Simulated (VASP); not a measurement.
OSZICAR of a VASP run on ZrCrF$_{6}$ (space group Fm-3m):

### OSZICAR
```
       N       E                     dE             d eps       ncg     rms          rms(c)
DAV:   1     0.615994157998E+03    0.61599E+03   -0.32347E+04  1768   0.128E+03
DAV:   2    -0.939154993183E+01   -0.62539E+03   -0.61261E+03  2134   0.401E+02
DAV:   3    -0.554849723585E+02   -0.46093E+02   -0.45839E+02  2317   0.116E+02
DAV:   4    -0.572211521306E+02   -0.17362E+01   -0.17313E+01  2437   0.171E+01
DAV:   5    -0.572821816503E+02   -0.61030E-01   -0.61017E-01  2123   0.238E+00    0.325E+01
DAV:   6    -0.532705422890E+02    0.40116E+01   -0.30234E+01  1760   0.355E+01    0.164E+01
DAV:   7    -0.535133486786E+02   -0.24281E+00   -0.31021E+00  2329   0.131E+01    0.891E+00
DAV:   8    -0.534758638355E+02    0.37485E-01   -0.64597E-01  1931   0.543E+00    0.370E+00
DAV:   9    -0.538833071260E+02   -0.40744E+00   -0.12832E-01  1859   0.309E+00    0.565E-01
DAV:  10    -0.539031070049E+02   -0.19800E-01   -0.23012E-02  2101   0.108E+00    0.324E-01
DAV:  11    -0.539055183241E+02   -0.24113E-02   -0.37863E-03  2082   0.493E-01    0.128E-01
DAV:  12    -0.539071006066E+02   -0.15823E-02   -0.54316E-04  1985   0.168E-01    0.501E-02
DAV:  13    -0.539071372551E+02   -0.36648E-04   -0.10735E-04  2053   0.698E-02    0.266E-02
DAV:  14    -0.539071684820E+02   -0.31227E-04   -0.29571E-05  2029   0.339E-02    0.107E-02
DAV:  15    -0.539071736333E+02   -0.51513E-05   -0.83188E-06  1902   0.238E-02    0.689E-03
DAV:  16    -0.539071743222E+02   -0.68898E-06   -0.88665E-07  1269   0.728E-03
   1 F= -.53907174E+02 E0= -.53852624E+02  d E =-.109102E+00  mag=     4.0000
```

**Question.** Which electronic solver shows in the log?

**Answer.** It is blocked Davidson (ALGO = Normal, or the opening steps of other solvers). The INCAR had ALGO = Normal.

**Question.** How was spin treated?

**Answer.** Collinear spin (ISPIN = 2): the summary line carries one mag value, 4.00 μB in the cell.

**Question.** Can the final energy be trusted as converged?

**Answer.** The calculation finished and met its thresholds. It stopped with EDIFF = 1E-6, NELM = 100 (PBEsol GGA + U (Dudarev), plane waves, VASP's PBE PAW potentials (set 64)).  The run has a spin-polarised start. Other spin orders were not tried in this run.

The structure comes from a computed database's ZrCrF6 entry; how it stands against other phases isn't given here. The cell was not relaxed at this level. The run is one of a series of settings (LDAU = .TRUE., LDAUJ = 0 0 0, LDAUL = -1 2 -1, LDAUTYPE = 2, LDAUU = 0 5.0 0 against the base run), some of them coarse on purpose. This run came out gapless: cubic symmetry leaves the e_g level of high-spin Cr²⁺ (d⁴) partly filled. A Jahn–Teller distorted or orbitally ordered state, not tried here, could lie lower, so the converged energy need not be that of the ground state.
